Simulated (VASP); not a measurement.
# Ba: surface energy and work function by face, part 4 of 6

Which face of Ba is cheapest, and which holds its electrons hardest?

VASP 6.6.1; PBE; plane waves and PAW (Ba_sv).

So far. Step 4 (Relaxing the slab, 7 atoms, face Ba(110)): The run ended after 4 ionic steps, 0.004 eV below its first step, once the forces on the free atoms met EDIFFG = -0.03. Step 5 (Potential and states of the slab, 7 atoms, face Ba(110)): The vacuum level lies 2.37 eV above the Fermi level at the upper face; both faces agree, as the slab has next to no dipole.

## 6. Relaxing the slab, 9 atoms, face Ba(100)

System of this step: Ba(100). The cell holds 9 atoms: 9 Ba. Its edges and angles: a = 5.023 Å, b = 5.023 Å, c = 35.092 Å, α = 90.0°, β = 90.0°, γ = 90.0°. It derives from Ba. 9 layers of bcc Ba, cut at this functional's lattice. Vacuum lies along c.

The input, INCAR:

```
SYSTEM = Ba
PREC = Normal
ENCUT = 320
EDIFF = 1E-05
NELM = 120
ISMEAR = 1
SIGMA = 0.15
LREAL = .FALSE.
ALGO = Fast
GGA = PE
NBANDS = 55
LORBIT = 11
LWAVE = .FALSE.
LCHARG = .FALSE.
KPAR = 4
LASPH = .TRUE.
IBRION = 2
NSW = 40
ISIF = 2
EDIFFG = -0.03
POTIM = 0.4
MAXMIX = 40
```

The input, POSCAR:

```
Ba
1.0
    5.0230657666      0.0000000000      0.0000000000
    0.0000000000      5.0230657666      0.0000000000
    0.0000000000      0.0000000000     35.0922630664
Ba
9
Direct
    0.0000000000      0.0000000000      0.2137223200
    0.5000000000      0.5000000000      0.2852917400
    0.0000000000      0.0000000000      0.3568611600
    0.5000000000      0.5000000000      0.4284305800
    0.0000000000      0.0000000000      0.5000000000
    0.5000000000      0.5000000000      0.5715694200
    0.0000000000      0.0000000000      0.6431388400
    0.5000000000      0.5000000000      0.7147082600
    0.0000000000      0.0000000000      0.7862776800
```

The input, KPOINTS:

```
Automatic mesh
0
Gamma
6 6 1
0 0 0
```

PAW data sets: Ba_sv (PBE family, release 64).

Started as:

```sh
mpirun -np 4 vasp_std
```

Output:

```text
[banner, memory and clock lines left out]
running    4 mpi-ranks, on    1 nodes
 distrk:  each k-point on    1 cores,    4 groups
 distr:  one band on    1 cores,    1 groups

 POSCAR found type information on POSCAR Ba
 POSCAR found :  1 types and       9 ions
 LDA part: xc-table for (Slater+PW92), standard interpolation
 POSCAR, INCAR and KPOINTS ok, starting setup
 FFT: planning ... GRIDC
 FFT: planning ... GRID_SOFT
 FFT: planning ... GRID
 WAVECAR not read
 entering main loop
       N       E                     dE             d eps       ncg     rms          rms(c)
DAV:   1     0.743606386677E+03    0.74361E+03   -0.27516E+04  1244   0.868E+02
DAV:   2     0.715502941323E+02   -0.67206E+03   -0.66475E+03  1478   0.241E+02
DAV:   3    -0.125782662507E+02   -0.84129E+02   -0.82957E+02  1657   0.842E+01
DAV:   4    -0.174232236620E+02   -0.48450E+01   -0.48127E+01  1632   0.187E+01
DAV:   5    -0.176369456734E+02   -0.21372E+00   -0.21153E+00  1736   0.355E+00    0.535E+00
RMM:   6    -0.209859947948E+02   -0.33490E+01   -0.19969E+01  1324   0.438E+00    0.588E+00
RMM:   7    -0.162283896380E+02    0.47576E+01   -0.23374E+00  1321   0.273E+00    0.274E+00
RMM:   8    -0.160736413285E+02    0.15475E+00   -0.14135E+00  1325   0.186E+00    0.135E+00
RMM:   9    -0.160941010501E+02   -0.20460E-01   -0.11657E+00  1396   0.119E+00    0.435E-01
RMM:  10    -0.161012839314E+02   -0.71829E-02   -0.26697E-01  1394   0.651E-01    0.238E-01
RMM:  11    -0.161120178921E+02   -0.10734E-01   -0.13506E-01  1403   0.394E-01    0.185E-01
RMM:  12    -0.161207122787E+02   -0.86944E-02   -0.74549E-02  1369   0.226E-01    0.961E-02
RMM:  13    -0.161247333160E+02   -0.40210E-02   -0.41749E-02  1312   0.175E-01    0.669E-02
RMM:  14    -0.161277283931E+02   -0.29951E-02   -0.28932E-02  1325   0.113E-01    0.386E-02
RMM:  15    -0.161295401580E+02   -0.18118E-02   -0.17942E-02  1272   0.830E-02    0.197E-02
RMM:  16    -0.161306656456E+02   -0.11255E-02   -0.13625E-02  1045   0.600E-02    0.116E-02
RMM:  17    -0.161316127018E+02   -0.94706E-03   -0.90006E-03  1004   0.434E-02    0.106E-02
RMM:  18    -0.161323755709E+02   -0.76287E-03   -0.66033E-03   994   0.349E-02    0.707E-03
RMM:  19    -0.161330565105E+02   -0.68094E-03   -0.49516E-03   819   0.269E-02    0.698E-03
RMM:  20    -0.161334764790E+02   -0.41997E-03   -0.35514E-03   928   0.248E-02    0.362E-03
RMM:  21    -0.161337868604E+02   -0.31038E-03   -0.28813E-03   686   0.181E-02    0.382E-03
RMM:  22    -0.161339996796E+02   -0.21282E-03   -0.21063E-03   618   0.148E-02    0.475E-03
RMM:  23    -0.161341668109E+02   -0.16713E-03   -0.16918E-03   490   0.118E-02    0.790E-03
RMM:  24    -0.161343080532E+02   -0.14124E-03   -0.14346E-03   607   0.110E-02    0.715E-03
RMM:  25    -0.161344162636E+02   -0.10821E-03   -0.11292E-03   646   0.978E-03    0.725E-03
RMM:  26    -0.161344995380E+02   -0.83274E-04   -0.86024E-04   474   0.814E-03    0.792E-03
RMM:  27    -0.161345707910E+02   -0.71253E-04   -0.70549E-04   381   0.683E-03    0.966E-03
RMM:  28    -0.161346248544E+02   -0.54063E-04   -0.57688E-04   455   0.664E-03    0.976E-03
RMM:  29    -0.161346669092E+02   -0.42055E-04   -0.47321E-04   488   0.671E-03    0.929E-03
RMM:  30    -0.161346986401E+02   -0.31731E-04   -0.39307E-04   662   0.746E-03    0.750E-03
RMM:  31    -0.161347295793E+02   -0.30939E-04   -0.31323E-04   379   0.553E-03    0.816E-03
RMM:  32    -0.161347553392E+02   -0.25760E-04   -0.26630E-04   371   0.512E-03    0.862E-03
RMM:  33    -0.161347774045E+02   -0.22065E-04   -0.22160E-04   333   0.469E-03    0.928E-03
RMM:  34    -0.161347965573E+02   -0.19153E-04   -0.19332E-04   322   0.438E-03    0.983E-03
RMM:  35    -0.161348126617E+02   -0.16104E-04   -0.15724E-04   308   0.408E-03    0.104E-02
RMM:  36    -0.161348263967E+02   -0.13735E-04   -0.14159E-04   304   0.393E-03    0.109E-02
RMM:  37    -0.161348366032E+02   -0.10207E-04   -0.11410E-04   370   0.405E-03    0.113E-02
RMM:  38    -0.161348461634E+02   -0.95602E-05   -0.10298E-04   329   0.384E-03    0.117E-02
RMM:  39    -0.161348544536E+02   -0.82901E-05   -0.82813E-05   304   0.361E-03
   1 F= -.16134854E+02 E0= -.16139407E+02  d E =-.161349E+02
 curvature:   0.00 expect dE= 0.000E+00 dE for cont linesearch  0.000E+00
 trial: gam= 0.00000 g(F)=  0.201E-02 g(S)=  0.000E+00 ort = 0.000E+00 (trialstep = 0.100E+01)
 search vector abs. value=  0.201E-02
 bond charge predicted
       N       E                     dE             d eps       ncg     rms          rms(c)
DAV:   1    -0.161356114039E+02   -0.76524E-03   -0.13462E-01  1313   0.113E+00    0.611E-02
RMM:   2    -0.161387415490E+02   -0.31301E-02   -0.11220E-02  1270   0.263E-01    0.177E-01
RMM:   3    -0.161370030614E+02    0.17385E-02   -0.11149E-02  1175   0.217E-01    0.983E-02
RMM:   4    -0.161361996761E+02    0.80339E-03   -0.12060E-03  1141   0.952E-02    0.736E-02
RMM:   5    -0.161367505192E+02   -0.55084E-03   -0.22156E-03  1390   0.577E-02    0.832E-02
RMM:   6    -0.161366570837E+02    0.93436E-04   -0.46538E-04  1074   0.305E-02    0.788E-02
RMM:   7    -0.161363966795E+02    0.26040E-03    0.28630E-05   975   0.175E-02    0.707E-02
RMM:   8    -0.161359602620E+02    0.43642E-03   -0.24689E-04  1085   0.269E-02    0.661E-02
RMM:   9    -0.161357616403E+02    0.19862E-03   -0.62999E-04  1252   0.390E-02    0.726E-02
RMM:  10    -0.161358521452E+02   -0.90505E-04   -0.56006E-04  1193   0.303E-02    0.890E-02
RMM:  11    -0.161361266512E+02   -0.27451E-03   -0.73890E-04  1160   0.295E-02    0.113E-01
RMM:  12    -0.161362770637E+02   -0.15041E-03   -0.40095E-04   946   0.183E-02    0.118E-01
RMM:  13    -0.161368616612E+02   -0.58460E-03   -0.61682E-04  1250   0.409E-02    0.148E-01
RMM:  14    -0.161375198770E+02   -0.65822E-03   -0.72689E-04  1133   0.284E-02    0.172E-01
RMM:  15    -0.161373466332E+02    0.17324E-03   -0.15853E-04   940   0.162E-02    0.161E-01
RMM:  16    -0.161366612213E+02    0.68541E-03   -0.27907E-04  1250   0.377E-02    0.118E-01
RMM:  17    -0.161363316203E+02    0.32960E-03   -0.11194E-04  1051   0.204E-02    0.956E-02
RMM:  18    -0.161361046979E+02    0.22692E-03   -0.11921E-04   966   0.160E-02    0.785E-02
RMM:  19    -0.161358264150E+02    0.27828E-03   -0.31969E-04  1085   0.247E-02    0.494E-02
RMM:  20    -0.161358294425E+02   -0.30276E-05   -0.96257E-05   807   0.999E-03
   2 F= -.16135829E+02 E0= -.16142463E+02  d E =-.974989E-03
[...]
3 F= -.16140413E+02 E0= -.16147242E+02  d E =-.555864E-02
 curvature:  -2.92 expect dE=-0.247E-02 dE for cont linesearch -0.246E-02
 ZBRENT: increasing intervall
 opt :  10.0000  next Energy=   -16.144489 (dE=-0.963E-02)
 bond charge predicted
       N       E                     dE             d eps       ncg     rms          rms(c)
DAV:   1    -0.161362221121E+02    0.42001E-02   -0.48969E+00  1114   0.681E+00    0.350E-01
RMM:   2    -0.161430212067E+02   -0.67991E-02   -0.94836E-02  1160   0.113E+00    0.751E-02
RMM:   3    -0.161443705615E+02   -0.13494E-02   -0.16093E-02  1637   0.380E-01    0.285E-02
RMM:   4    -0.161447845367E+02   -0.41398E-03   -0.51265E-03  1701   0.170E-01    0.171E-02
RMM:   5    -0.161450110733E+02   -0.22654E-03   -0.18518E-03  1676   0.989E-02    0.183E-02
RMM:   6    -0.161451002318E+02   -0.89159E-04   -0.79945E-04  1477   0.586E-02    0.181E-02
RMM:   7    -0.161451254853E+02   -0.25253E-04   -0.37260E-04  1328   0.402E-02    0.160E-02
RMM:   8    -0.161451354042E+02   -0.99189E-05   -0.18231E-04  1201   0.253E-02    0.130E-02
RMM:   9    -0.161451533560E+02   -0.17952E-04   -0.11341E-04  1051   0.183E-02    0.970E-03
RMM:  10    -0.161451603891E+02   -0.70331E-05   -0.41473E-05   749   0.108E-02
   4 F= -.16145160E+02 E0= -.16152017E+02  d E =-.103059E-01
 curvature:  -4.84 expect dE=-0.328E-03 dE for cont linesearch -0.217E-03
 trial: gam=-0.11582 g(F)=  0.677E-04 g(S)=  0.000E+00 ort = 0.300E-03 (trialstep = 0.280E+01)
 search vector abs. value=  0.251E-04
 reached required accuracy - stopping structural energy minimisation
```

It took 3.1 min on 4 MPI ranks of AMD EPYC 9R45, shared host; peak memory 1.6 GiB; 11 min of CPU time.

From OUTCAR (step 6):

```text
   k-points           NKPTS =     10   k-points in BZ     NKDIM =     10   number of bands    NBANDS=     55

   ENCUT  =  320.0 eV  23.52 Ry    4.85 a.u.   7.33  7.33 51.19*2*pi/ulx,y,z

   NELECT =      90.0000    total number of electrons

 E-fermi :   0.3016

 k-point     1 :       0.0000    0.0000    0.0000
  band No.  band energies     occupation
    ...
     44      -0.1853      2.00004
     45      -0.0612      2.00330
     46      -0.0543      2.00401
     47      -0.0534      2.00412
     48       0.1792      1.98818
     49       0.5335     -0.05117
     50       0.9375     -0.00000
     51       0.9600     -0.00000
     52       0.9870     -0.00000
     53       1.4656     -0.00000
    ...

  Total       -1.0369075     -1.0369075      0.0581653      0.0000000      0.0000000      0.0000000
  in kB       -1.8762966     -1.8762966      0.1052507      0.0000000      0.0000000      0.0000000
  external PRESSURE =      -1.2157808 kB  Pullay stress =       0.0000000 kB

 POSITION                                       TOTAL-FORCE (eV/Angst)
 -----------------------------------------------------------------------------------
      5.02307      5.02307      7.47703        -0.000000      0.000000     -0.009775
      2.51153      2.51153     10.05564        -0.000000     -0.000000      0.020885
      5.02307      5.02307     12.48662        -0.000000      0.000000     -0.012833
      2.51153      2.51153     15.04300         0.000000     -0.000000     -0.013450
      5.02307      0.00000     17.54613        -0.000000      0.000000      0.000000
      2.51153      2.51153     20.04927         0.000000      0.000000      0.013450
      5.02307      5.02307     22.60564         0.000000     -0.000000      0.012833
      2.51153      2.51153     25.03662        -0.000000     -0.000000     -0.020885
      5.02307      0.00000     27.61523        -0.000000     -0.000000      0.009775
 -----------------------------------------------------------------------------------
    total drift:                               -0.000000     -0.000000      0.000000

  FREE ENERGIE OF THE ION-ELECTRON SYSTEM (eV)
  ---------------------------------------------------
  free  energy   TOTEN  =       -16.1451603891 eV

  energy  without entropy=      -16.1657305354  energy(sigma->0) =      -16.15201710

[... 1 part as in an earlier step ...]

[... 15 further parts left out ...]
```

CONTCAR:

```
Ba
   1.00000000000000
     5.0230657666000003    0.0000000000000000    0.0000000000000000
     0.0000000000000000    5.0230657666000003    0.0000000000000000
     0.0000000000000000    0.0000000000000000   35.0922630664000010
  Ba
     9
Direct
     1.0000000000000000    1.0000000000000000    0.2130678528023268
     0.5000000000000000    0.5000000000000000    0.2865486106640159
     1.0000000000000000    1.0000000000000000    0.3558226086798036
     0.5000000000000000    0.5000000000000000    0.4286698805422568
     1.0000000000000000    0.0000000000000000    0.5000000000000000
     0.5000000000000000    0.5000000000000000    0.5713301194577433
     1.0000000000000000    1.0000000000000000    0.6441773913201964
     0.5000000000000000    0.5000000000000000    0.7134513893359841
     1.0000000000000000    0.0000000000000000    0.7869321471976733
```

The run keeps the 16 symmetry operations of its start, so it cannot find a distortion of lower symmetry.

The steps of the relaxation:

```csv
step,energy less that of the first step (eV),largest force (eV/Å)
1,0.0000,0.1143
2,-0.0010,0.1191
3,-0.0056,0.0774
4,-0.0103,0.0209
```

The atoms that moved most (Å):

```csv
atom,dx,dy,dz,length
Ba2,0.000,0.000,0.044,0.044
Ba8,0.000,0.000,-0.044,0.044
Ba3,0.000,0.000,-0.036,0.036
Ba7,0.000,0.000,0.036,0.036
Ba9,0.000,0.000,0.023,0.023
Ba1,0.000,0.000,-0.023,0.023
Ba4,0.000,0.000,0.008,0.008
Ba6,0.000,0.000,-0.008,0.008
```

Final coordinates:

```cif
data_structure
_symmetry_space_group_name_H-M 'P 1'
_symmetry_Int_Tables_number 1
_cell_length_a 5.0231
_cell_length_b 5.0231
_cell_length_c 35.0923
_cell_angle_alpha 90.000
_cell_angle_beta 90.000
_cell_angle_gamma 90.000
_cell_volume 885.42
loop_
_atom_site_label
_atom_site_type_symbol
_atom_site_fract_x
_atom_site_fract_y
_atom_site_fract_z
_atom_site_occupancy
Ba1 Ba 0.00000 0.00000 0.21307 1
Ba2 Ba 0.50000 0.50000 0.28655 1
Ba3 Ba 0.00000 0.00000 0.35582 1
Ba4 Ba 0.50000 0.50000 0.42867 1
Ba5 Ba 0.00000 0.00000 0.50000 1
Ba6 Ba 0.50000 0.50000 0.57133 1
Ba7 Ba 0.00000 0.00000 0.64418 1
Ba8 Ba 0.50000 0.50000 0.71345 1
Ba9 Ba 0.00000 0.00000 0.78693 1
```

This step gave:

| Property | Result |
| --- | --- |
| electronic cycles | 90 |
| electrons | 90 |
| free energy (TOTEN) | -16.15 eV |
| energy at zero smearing | -16.15 eV |
| Fermi energy | 0.3016 eV |

The run ended after 4 ionic steps, 0.010 eV below its first step, once the forces on the free atoms met EDIFFG = -0.03.

(Continued in part 5 of 6.)

[Lines on the potential files, build, host, timing and source positions are cut from VASP's logs without a mark.]

[Logs are printed without paths, hosts, clocks, repeated set-up lines and the standing remarks that a program may print on its own settings, such as how far it seeks lower states.]

[Hosts, paths, dates, database ids (printed as entryN), source tags and the programs' standing remarks are cut or masked in the printed files.]

[Runs that stopped without an error message from VASP are left out.]

[In band tables of VASP the shares of atoms and orbitals are scaled to a sum of 1 inside the atoms' spheres.]
